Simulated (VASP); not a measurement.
Cost and result of VASP (PAW) for the bulk modulus of LiI (rock salt). Static lattice, third-order Birch-Murnaghan fit over five volumes. The cost counts the five points of the equation of state, each on the mesh and cut-off of its row, so the ratios hold those differences too. With PBE it took about 50 core-seconds. The timings are rough (shared machines, no repeats); factors under 2 mean little.

```json
[
 {"level": "LDA", "k-mesh": "8×8×8", "cut-off (eV)": "520", "bulk modulus (GPa)": "25.8", "cost over PBE": "within a factor of 2"},
 {"level": "PBEsol", "k-mesh": "8×8×8", "cut-off (eV)": "520", "bulk modulus (GPa)": "___", "cost over PBE": "within a factor of 2"},
 {"level": "PBE", "k-mesh": "8×8×8", "cut-off (eV)": "520", "bulk modulus (GPa)": "19.8", "cost over PBE": "reference"},
 {"level": "HSEsol", "k-mesh": "6×6×6", "cut-off (eV)": "520", "bulk modulus (GPa)": "___", "cost over PBE": "___"}
]
```

**Question.** Fill in the missing entries.

**Answer.** 
- PBEsol, bulk modulus (GPa): 22.6
- HSEsol, bulk modulus (GPa): 23.0
- HSEsol, cost over PBE: about 30 times

Left out are levels that failed, ran on another kind of processor or have no fit band path; at most nine are shown.

The compound is LiI in the rock salt structure.
